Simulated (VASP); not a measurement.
Set up this calculation in VASP 6.6.1, as the native input.

```yaml
Task: single point
Functional: r2SCAN
Potentials_or_basis: VASP PAW PBE potentials, release 64 (La, Cd, V_sv, Zn)
Cutoff: 520 eV
k_mesh: 5 × 5 × 2
Occupations: methfessel-paxton, width 0.0208 eV
Spin: no spin polarisation
Dipole_correction: no
Further_INCAR_settings: ALGO = Normal; EDIFF = 1e-07; NBANDS = 45
```

Crystal: LaVZn3Cd (an interface model).

```
La Cd V Zn
1.0
    -3.80199   -0.03373    0.00616
     0.03373    3.73227   -0.06399
     0.01346    0.13971   -8.40582
La Cd V Zn
1 1 1 3
Direct
  0.04814 0.05957 0.88431
  0.54847 0.57534 0.64997
  0.99745 0.12268 0.39776
  0.48771 0.11681 0.16717
  0.99400 0.62639 0.17747
  0.48978 0.61092 0.39008
```

The cell was built by a generator and needn't be a form met in nature.

The input as run:

POSCAR

```
LaVZn3Cd
1.0
   -3.8019900000     -0.0337330000      0.0061640000
    0.0337330000      3.7322680000     -0.0639900000
    0.0134580000      0.1397110000     -8.4058170000
La Cd V Zn
1 1 1 3
Direct
    0.0481380000      0.0595720000      0.8843070000
    0.5484710000      0.5753430000      0.6499710000
    0.9974510000      0.1226810000      0.3977630000
    0.4877060000      0.1168070000      0.1671700000
    0.9939970000      0.6263870000      0.1774710000
    0.4897780000      0.6109170000      0.3900810000
```

INCAR.step1

```
SYSTEM = LaVZn3Cd
PREC = Accurate ; ENCUT = 520
ISMEAR = 1 ; SIGMA = 0.0208
LREAL = .False. ; LASPH = .True.
NELM = 100 ; NBANDS = 45
GGA = PE ; ALGO = Normal
EDIFF = 1E-4 ; LWAVE = .True.
LCHARG = .False.
```

INCAR.step2

```
SYSTEM = LaVZn3Cd
PREC = Accurate ; ENCUT = 520
EDIFF = 1E-7 ; ISMEAR = 1
SIGMA = 0.0208 ; LREAL = .False.
LASPH = .True. ; NELM = 100
ALGO = Normal ; ISIF = 2
LWAVE = .False. ; LCHARG = .False.
METAGGA = R2SCAN ; LMIXTAU = .True.
NBANDS = 45 ; ISTART = 1
```

KPOINTS

```
Automatic mesh
0
Gamma
  5 5 2
  0 0 0
```

Potentials or basis: VASP PAW PBE potentials, release 64 (La, Cd, V_sv, Zn).

The run is started by

```sh
$ cat potpaw_PBE.64/La/POTCAR potpaw_PBE.64/Cd/POTCAR potpaw_PBE.64/V_sv/POTCAR potpaw_PBE.64/Zn/POTCAR > POTCAR
$ cp INCAR.step1 INCAR
$ mpirun -np 1 vasp_std > vasp.out
$ cp INCAR.step2 INCAR
$ mpirun -np 1 vasp_std > vasp.out
```

Results of the run:

The pressure is 4.6 GPa. The largest force is 3.859 eV/Å and the band gap on the k mesh is none (metal or under the smearing width).

Caveat: the k mesh is coarse (spacing up to 0.37 Å⁻¹), so the values aren't converged; the PAW data sets were made with another functional, which shifts forces and pressure a little.

It took 10 min on 1 thread of Intel(R) Xeon(R) Platinum 8488C (Sapphire Rapids) (shared host), peak memory 0.34 GiB.
